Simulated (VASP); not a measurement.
# GeBr₂F₂: constrained RPA: how the levels kept from screening move one pair's Coulomb integrals

GeBr₂F₂, molecule in box, 5 atoms in the cell. PBE, constrained RPA for the effective Coulomb interaction; PAW potentials F_GW, Ge_d_GW, Br_GW (PBE set).

Room added around the molecule (Å): 8; Target states: HOMO and LUMO; Empty bands asked for: 386; Cutoff of the response function (eV): 80.

## Input

INCAR.step1:
```
ENCUT = 490
PREC = Accurate
ISMEAR = -1
SIGMA = 0.02
LASPH = T
EDIFF = 1E-7
GGA = PE
ALGO = Normal
NELM = 150
LWAVE = T
LCHARG = F
```

INCAR.step2, as INCAR.step1 but for:
```
- NELM = 150
+ NELM = 40
+ NELMIN = 12
+ NBANDS = 407
+ LOPTICS = T
```

INCAR.step3:
```
ENCUT = 490
PREC = Accurate
ISMEAR = -1
SIGMA = 0.02
LASPH = T
GGA = PE
ALGO = CRPA
NBANDS = 408
ENCUTGW = 80
PRECFOCK = Fast
LOCALIZED_BASIS = BLOCH
LWAVE = F
LCHARG = F
NTARGET_STATES = 21 22
```

INCAR.step4, as INCAR.step3 but for:
```
+ NCRPA_BANDS = 21 22
```

INCAR.step5 to INCAR.step6 change the same tag again: NCRPA_BANDS = 20 21 22 23, 19 20 21 22 23 24.

KPOINTS:
```
k-points
0
Gamma
  1 1 1
```

POSCAR:
```
GeBr2F2
1.0
   10.6400000000      0.0000000000      0.0000000000
    0.0000000000     11.0400000000      0.0000000000
    0.0000000000      0.0000000000     10.9300000000
F Ge Br
2 1 2
Direct
    0.6239802600      0.3623324300      0.5365004600
    0.4375328900      0.5002581600      0.6341033900
    0.5137265100      0.4689990900      0.5001052200
    0.3760197400      0.3891983700      0.3658966100
    0.6112453000      0.6376675700      0.4334629500
```

Commands (each step's output is kept before the next begins):
```
cat potpaw_PBE.64/F_GW/POTCAR potpaw_PBE.64/Ge_d_GW/POTCAR potpaw_PBE.64/Br_GW/POTCAR > POTCAR
cp INCAR.step1 INCAR
mpirun -np 4 vasp_std > vasp.out
cp INCAR.step2 INCAR
mpirun -np 4 vasp_std > vasp.out
cp INCAR.step3 INCAR
mpirun -np 4 vasp_std > vasp.out
rm WFULL*.tmp
cp INCAR.step4 INCAR
mpirun -np 4 vasp_std > vasp.out
rm WFULL*.tmp
cp INCAR.step5 INCAR
mpirun -np 4 vasp_std > vasp.out
rm WFULL*.tmp
cp INCAR.step6 INCAR
mpirun -np 4 vasp_std > vasp.out
```

## Result

- Smallest screened Coulomb mean in the table (eV): 6.03
- Largest (eV): 6.05

The same integrals with different levels kept from screening:

| Transitions left out of the screening | Number of target states | Screened Coulomb mean (eV) | Screened exchange between states (eV) | Bare exchange between states (eV) |
|---|---|---|---|---|
| nothing | 2 | 6.03 | 0.16 | 0.27 |
| HOMO and LUMO (bands 21 to 22) | 2 | 6.03 | 0.18 | 0.27 |
| HOMO-1 to LUMO+1 (bands 20 to 23) | 2 | 6.03 | 0.19 | 0.27 |
| HOMO-2 to LUMO+2 (bands 19 to 24) | 2 | 6.05 | 0.19 | 0.27 |

Target levels:

| Band | Energy (eV) | Occupation |
|---|---|---|
| 21 | -7.38 | 1.00 |
| 22 | -3.02 | 0.00 |

Limits: another level lies only 0.14 eV from the targets, so small changes of the settings can swap it in.

VASP 6.6.1 took 611 s on 4 cores (AMD EPYC 7R13 (Zen 3)), a shared host.
